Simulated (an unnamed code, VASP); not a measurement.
# Ti2CO2 in two plane-wave programs

One calculation is typed for both programs; each brings its own data sets. How far apart do they land? The cell is taken from a series of runs on this material, whose earlier steps may have relaxed, scaled, displaced or heated it; both programs get it as it stands.

Method: plane waves, with VASP 6.6.1 beside it; PBE, in the unnamed code.

## (1) The structure

The cell holds 5 atoms: 1 C, 2 Ti and 2 O. Cell: a = 3.029 Å, b = 3.029 Å, c = 32.600 Å, α = 90.0°, β = 90.0°, γ = 120.0°. Vacuum lies along c.

Structure file:

```xyz
5
Lattice="3.0293 0.0000 0.0000 -1.5147 2.6235 0.0000 0.0000 0.0000 32.6000" Properties=species:S:1:pos:R:3
C     0.0000    0.0000   10.0000
Ti    0.0000    1.7490   11.3070
Ti    1.5147    0.8745    8.6930
O     1.5147    0.8745   12.2134
O     0.0000    1.7490    7.7866
```

## (2) VASP: zone-centre phonons, PBE

Second derivatives magnify differences that forces hide, and they need a tight electronic threshold.

Lines of VASP's logs that name or quote its potential files are left out.

Contents of INCAR:

```
SYSTEM = Ti2CO2
PREC = Accurate
ENCUT = 600
EDIFF = 1E-08
NELM = 120
ISMEAR = 0
SIGMA = 0.01
LREAL = .FALSE.
ALGO = Normal
GGA = PE
NBANDS = 26
LASPH = .TRUE.
LORBIT = 11
LWAVE = .FALSE.
LCHARG = .FALSE.
ISIF = 2
IBRION = 8
LEPSILON = .TRUE.
GGA_COMPAT = .FALSE.
EFERMI = MIDGAP
NELMDL = -8
KPAR = 2
```

Contents of POSCAR:

```
Ti2CO2
1.0
    3.0293073563      0.0000000000      0.0000000000
   -1.5146536781      2.6234571264      0.0000000000
    0.0000000000      0.0000000000     32.6000000000
C Ti O
1 2 2
Direct
    0.0000000000      0.0000000000      0.3067484663
    0.3333333333      0.6666666667      0.3468395062
    0.6666666667      0.3333333333      0.2666574264
    0.6666666667      0.3333333333      0.3746427594
    0.3333333333      0.6666666667      0.2388541732
```

Contents of KPOINTS:

```
Automatic mesh
0
Gamma
18 18 1
0 0 0
```

Potentials, in the order of the species: C, Ti_sv and O (PBE family, release 64).

The run is started by

```bash
$ mpirun -np 2 vasp_std
```

Numbers of over 12 decimals in the logs are rounded to 6 here.

What it wrote:

```text
[banner, memory and clock lines left out]
running    2 mpi-ranks, on    1 nodes
 distrk:  each k-point on    1 cores,    2 groups
 distr:  one band on    1 cores,    1 groups

 POSCAR found type information on POSCAR C TiO
 POSCAR found :  3 types and       5 ions
 LDA part: xc-table for (Slater+PW92), standard interpolation
 POSCAR, INCAR and KPOINTS ok, starting setup
 FFT: planning ... GRIDC
 FFT: planning ... GRID_SOFT
 FFT: planning ... GRID
 WAVECAR not read
 entering main loop
       N       E                     dE             d eps       ncg     rms          rms(c)
DAV:   1     0.482508358385E+03    0.48251E+03   -0.21253E+04  2300   0.147E+03
DAV:   2     0.225179176918E+02   -0.45999E+03   -0.44999E+03  2456   0.408E+02
DAV:   3    -0.523935961212E+02   -0.74912E+02   -0.73853E+02  2790   0.162E+02
DAV:   4    -0.590847801167E+02   -0.66912E+01   -0.66828E+01  3138   0.451E+01
DAV:   5    -0.595243081453E+02   -0.43953E+00   -0.43949E+00  2824   0.882E+00
DAV:   6    -0.595370552288E+02   -0.12747E-01   -0.12747E-01  3012   0.184E+00
DAV:   7    -0.595375561868E+02   -0.50096E-03   -0.50096E-03  2864   0.259E-01
DAV:   8    -0.595375632614E+02   -0.70746E-05   -0.70745E-05  3028   0.414E-02    0.284E+01
DAV:   9    -0.466184239683E+02    0.12919E+02   -0.12585E+02  2580   0.896E+01    0.129E+01
DAV:  10    -0.455637614785E+02    0.10547E+01   -0.34007E+01  2568   0.405E+01    0.816E+00
DAV:  11    -0.452118792796E+02    0.35188E+00   -0.68184E+00  2460   0.222E+01    0.364E+00
DAV:  12    -0.450502351649E+02    0.16164E+00   -0.11859E+00  2478   0.865E+00    0.950E-01
DAV:  13    -0.450528368548E+02   -0.26017E-02   -0.13145E-01  2536   0.319E+00    0.620E-01
DAV:  14    -0.450468117037E+02    0.60252E-02   -0.50048E-02  2608   0.177E+00    0.156E-01
[...]
DAV:  25    -0.450470933020E+02   -0.22700E-05   -0.16501E-07  2362   0.278E-03    0.305E-04
DAV:  26    -0.450470955302E+02   -0.22282E-05   -0.60946E-08  1730   0.927E-04    0.108E-04
DAV:  27    -0.450470962376E+02   -0.70747E-06   -0.10411E-08  1426   0.601E-04    0.127E-04
DAV:  28    -0.450470966856E+02   -0.44794E-06   -0.19334E-09  1190   0.335E-04    0.350E-05
DAV:  29    -0.450470968391E+02   -0.15356E-06   -0.72858E-10   998   0.238E-04    0.608E-05
DAV:  30    -0.450470969835E+02   -0.14433E-06   -0.44209E-10   996   0.178E-04    0.138E-05
DAV:  31    -0.450470969991E+02   -0.15615E-07    0.15540E-10   962   0.767E-05    0.851E-06
DAV:  32    -0.450470970078E+02   -0.87321E-08    0.25455E-10   964   0.392E-05
   1 F= -.45047097E+02 E0= -.45047097E+02  d E =-.133417-121
 Linear response reoptimize wavefunctions to high precision
DAV:   1    -0.450470970180E+02   -0.10222E-07    0.25172E-10  1010   0.375E-05
DAV:   2    -0.450470970181E+02   -0.21828E-10    0.27908E-10   964   0.182E-05
 Linear response G [H, r] |phi>, progress :
  Direction:   1
       N       E                     dE             d eps       ncg     rms
RMM:   1    -0.177702475585E+03   -0.17770E+03   -0.43819E+03  2048   0.122E+03
RMM:   2    -0.150246939150E+03    0.27456E+02   -0.19091E+02  3464   0.958E+01
RMM:   3    -0.158507745532E+03   -0.82608E+01   -0.64311E+01  4668   0.352E+01
RMM:   4    -0.159830005596E+03   -0.13223E+01   -0.14282E+01  5128   0.160E+01
RMM:   5    -0.160162640362E+03   -0.33263E+00   -0.38757E+00  5194   0.876E+00
RMM:   6    -0.160307525022E+03   -0.14488E+00   -0.16445E+00  5204   0.517E+00
RMM:   7    -0.160354431943E+03   -0.46907E-01   -0.66269E-01  5176   0.314E+00
RMM:   8    -0.160379964018E+03   -0.25532E-01   -0.34872E-01  5241   0.207E+00
RMM:   9    -0.160390277160E+03   -0.10313E-01   -0.16955E-01  5302   0.137E+00
RMM:  10    -0.160394657856E+03   -0.43807E-02   -0.96629E-02  5311   0.959E-01
RMM:  11    -0.160397764426E+03   -0.31066E-02   -0.52105E-02  5322   0.684E-01
RMM:  12    -0.160399512881E+03   -0.17485E-02   -0.21701E-02  5313   0.506E-01
RMM:  13    -0.160400629369E+03   -0.11165E-02   -0.13156E-02  5310   0.376E-01
RMM:  14    -0.160401364885E+03   -0.73552E-03   -0.68861E-03  5271   0.287E-01
[...]
RMM:   1    -0.715397589975E+00   -0.71540E+00    0.58794E+00  8528   0.120E+02
RMM:   2    -0.689646441379E+00    0.25751E-01   -0.21914E-01 15355   0.364E+00    0.268E-01
RMM:   3    -0.686148275555E+00    0.34982E-02   -0.27013E-02 18570   0.101E+00    0.142E-01
RMM:   4    -0.685693957700E+00    0.45432E-03   -0.15471E-02 20518   0.524E-01    0.270E-02
RMM:   5    -0.686659235713E+00   -0.96528E-03   -0.28364E-03 21813   0.219E-01    0.203E-02
RMM:   6    -0.687332739851E+00   -0.67350E-03   -0.57123E-04 21642   0.961E-02    0.948E-03
RMM:   7    -0.687825630183E+00   -0.49289E-03   -0.19300E-04 20865   0.541E-02    0.394E-03
RMM:   8    -0.687763980209E+00    0.61650E-04   -0.73358E-05 22426   0.300E-02    0.859E-04
RMM:   9    -0.687745596468E+00    0.18384E-04   -0.26772E-05 22611   0.172E-02    0.117E-03
RMM:  10    -0.687778561550E+00   -0.32965E-04   -0.17417E-05 22428   0.102E-02    0.499E-04
RMM:  11    -0.687808358770E+00   -0.29797E-04   -0.88906E-06 22195   0.639E-03    0.309E-04
RMM:  12    -0.687792819151E+00    0.15540E-04   -0.49873E-06 22324   0.402E-03    0.246E-04
RMM:  13    -0.687792318517E+00    0.50063E-06   -0.27478E-06 22582   0.265E-03    0.288E-04
[...]
RMM:   5    -0.935273119497E+00    0.12087E-03   -0.20166E-03  4140   0.341E-01    0.456E-02
RMM:   6    -0.935922166737E+00   -0.64905E-03   -0.42734E-04  4613   0.148E-01    0.318E-02
RMM:   7    -0.936519351056E+00   -0.59718E-03    0.60884E-04  4565   0.801E-02    0.841E-03
RMM:   8    -0.936780112435E+00   -0.26076E-03    0.55019E-04  4840   0.426E-02    0.268E-03
RMM:   9    -0.936798963134E+00   -0.18851E-04    0.41398E-04  4768   0.231E-02    0.240E-03
RMM:  10    -0.936817735305E+00   -0.18772E-04    0.19921E-04  4506   0.155E-02    0.107E-03
RMM:  11    -0.936837747029E+00   -0.20012E-04    0.15849E-04  4829   0.893E-03    0.741E-04
RMM:  12    -0.936849472957E+00   -0.11726E-04    0.52474E-05  4489   0.600E-03    0.576E-04
RMM:  13    -0.936845534969E+00    0.39380E-05    0.82019E-05  4691   0.404E-03    0.307E-04
RMM:  14    -0.936853393454E+00   -0.78585E-05   -0.31130E-06  4794   0.277E-03    0.197E-04
[...]
RMM:  19    -0.936851942489E+00    0.83296E-06    0.22209E-06  4873   0.517E-04    0.210E-05
RMM:  20    -0.936852845216E+00   -0.90273E-06   -0.62754E-06  4498   0.419E-04    0.208E-05
RMM:  21    -0.936852716052E+00    0.12916E-06   -0.38277E-06  4535   0.337E-04    0.145E-05
RMM:  22    -0.936853168340E+00   -0.45229E-06   -0.72221E-06  4424   0.281E-04    0.514E-06
RMM:  23    -0.936852819839E+00    0.34850E-06   -0.28912E-06  4958   0.213E-04    0.626E-06
RMM:  24    -0.936853124811E+00   -0.30497E-06   -0.52950E-06  4414   0.174E-04    0.624E-06
RMM:  25    -0.936853104150E+00    0.20661E-07   -0.37682E-06  4441   0.148E-04    0.631E-06
RMM:  26    -0.936853098052E+00    0.60975E-08   -0.25427E-06  4660   0.122E-04    0.537E-06
 first order change of Fermi-energy   0.56844E+01
 force on displaced ion       2 direction 3 :  -0.000   0.000 -26.219
 Born effective charge ion    2 direction 3 :   0.000  -0.000   0.534
 Linear response progress:
  Degree of freedom:   5/  6
       N       E                     dE             d eps       ncg     rms          rms(c)
RMM:   1    -0.376036559197E+00   -0.37604E+00    0.14757E-01 19172   0.343E+00
RMM:   2    -0.356239112761E+00    0.19797E-01   -0.23884E-02 16216   0.898E-01    0.193E-01
RMM:   3    -0.358713842531E+00   -0.24747E-02   -0.57347E-03 19568   0.332E-01    0.104E-01
RMM:   4    -0.360499143829E+00   -0.17853E-02   -0.16509E-03 19918   0.182E-01    0.343E-02
RMM:   5    -0.361025280673E+00   -0.52614E-03   -0.45582E-04 21426   0.844E-02    0.900E-03
RMM:   6    -0.360979688572E+00    0.45592E-04   -0.90071E-05 21074   0.382E-02    0.301E-03
RMM:   7    -0.360981388022E+00   -0.16994E-05   -0.23284E-05 21811   0.194E-02    0.144E-03
RMM:   8    -0.360983901016E+00   -0.25130E-05   -0.72668E-06 21518   0.106E-02    0.934E-04
RMM:   9    -0.360986078206E+00   -0.21772E-05   -0.39550E-06 21767   0.603E-03    0.282E-04
RMM:  10    -0.360985931857E+00    0.14635E-06   -0.16758E-06 22060   0.349E-03    0.217E-04
RMM:  11    -0.360985693888E+00    0.23797E-06   -0.13724E-06 22158   0.208E-03    0.676E-05
RMM:  12    -0.360985119891E+00    0.57400E-06   -0.38765E-07 22121   0.127E-03    0.476E-05
RMM:  13    -0.360985116296E+00    0.35953E-08   -0.34623E-07 22163   0.758E-04    0.241E-05
RMM:  14    -0.360985166314E+00   -0.50018E-07   -0.17516E-07 22047   0.462E-04    0.238E-05
RMM:  15    -0.360985143668E+00    0.22646E-07   -0.19109E-07 21856   0.281E-04    0.213E-05
RMM:  16    -0.360985125251E+00    0.18417E-07   -0.43659E-08 22236   0.173E-04    0.935E-06
RMM:  17    -0.360985112119E+00    0.13131E-07   -0.10944E-07 22227   0.107E-04    0.440E-06
RMM:  18    -0.360985106882E+00    0.52369E-08   -0.65859E-08 21805   0.657E-05    0.635E-06
 first order change of Fermi-energy  -0.12639E+00
 force on displaced ion       4 direction 1 :  -7.614   0.001   0.000
 Born effective charge ion    4 direction 1 :  -4.213  -0.000   0.000
 Linear response progress:
  Degree of freedom:   6/  6
       N       E                     dE             d eps       ncg     rms          rms(c)
RMM:   1    -0.418698442600E+00   -0.41870E+00    0.15428E-01  4169   0.325E+00
RMM:   2    -0.399319687319E+00    0.19379E-01   -0.19683E-02  3554   0.848E-01    0.274E-01
RMM:   3    -0.400661596446E+00   -0.13419E-02   -0.45168E-03  4129   0.293E-01    0.147E-01
RMM:   4    -0.401631685579E+00   -0.97009E-03   -0.23247E-03  3589   0.217E-01    0.741E-02
RMM:   5    -0.401765150110E+00   -0.13346E-03   -0.12855E-03  3934   0.124E-01    0.242E-02
RMM:   6    -0.401518959522E+00    0.24619E-03   -0.52307E-04  4384   0.673E-02    0.162E-02
RMM:   7    -0.401461174749E+00    0.57785E-04   -0.38332E-04  4345   0.361E-02    0.142E-02
RMM:   8    -0.401387043922E+00    0.74131E-04   -0.13969E-04  4567   0.200E-02    0.905E-03
RMM:   9    -0.401351700393E+00    0.35344E-04   -0.13194E-04  4273   0.132E-02    0.391E-03
RMM:  10    -0.401315508751E+00    0.36192E-04   -0.65426E-05  4297   0.859E-03    0.976E-04
RMM:  11    -0.401305089999E+00    0.10419E-04   -0.45648E-05  4541   0.453E-03    0.752E-04
RMM:  12    -0.401271247208E+00    0.33843E-04   -0.28449E-05  4073   0.491E-03    0.803E-04
RMM:  13    -0.401269295056E+00    0.19522E-05   -0.86595E-06  4437   0.234E-03    0.311E-04
RMM:  14    -0.401263903501E+00    0.53916E-05   -0.91999E-06  4332   0.155E-03    0.365E-04
RMM:  15    -0.401263085214E+00    0.81829E-06   -0.48443E-06  4234   0.143E-03    0.306E-04
RMM:  16    -0.401262153188E+00    0.93203E-06   -0.66004E-08  4716   0.724E-04    0.187E-04
RMM:  17    -0.401261225286E+00    0.92790E-06   -0.22708E-06  4288   0.557E-04    0.409E-05
RMM:  18    -0.401260758917E+00    0.46637E-06   -0.88022E-07  4617   0.306E-04    0.263E-05
RMM:  19    -0.401260865213E+00   -0.10630E-06   -0.99574E-07  4553   0.192E-04    0.152E-05
RMM:  20    -0.401260733983E+00    0.13123E-06   -0.64099E-08  4549   0.122E-04    0.598E-06
RMM:  21    -0.401260748670E+00   -0.14687E-07   -0.58723E-07  4211   0.964E-05    0.394E-06
RMM:  22    -0.401260693536E+00    0.55134E-07   -0.41410E-07  4327   0.677E-05    0.284E-06
RMM:  23    -0.401260697520E+00   -0.39838E-08   -0.22324E-07  4725   0.407E-05    0.238E-06
RMM:  24    -0.401260692208E+00    0.53122E-08   -0.63333E-08  4589   0.221E-05    0.165E-06
 first order change of Fermi-energy  -0.38055E+01
 force on displaced ion       4 direction 3 :   0.000   0.000 -15.583
 Born effective charge ion    4 direction 3 :   0.000  -0.000  -0.392
 Born effective charges drift removed
 Linear response finished
```

(Part 1 of 3 ends here.)

[Lines on the potential files, build, host, timing and source positions are cut from VASP's logs without a mark.]

[Logs are printed without paths, hosts, clocks, repeated set-up lines and the standing remarks that a program may print on its own settings, such as how far it seeks lower states.]

[Hosts, paths, dates, database ids (printed as entryN), source tags and the programs' standing remarks are cut or masked in the printed files.]

[VASP runs that did not converge can be left out without a line of their own.]
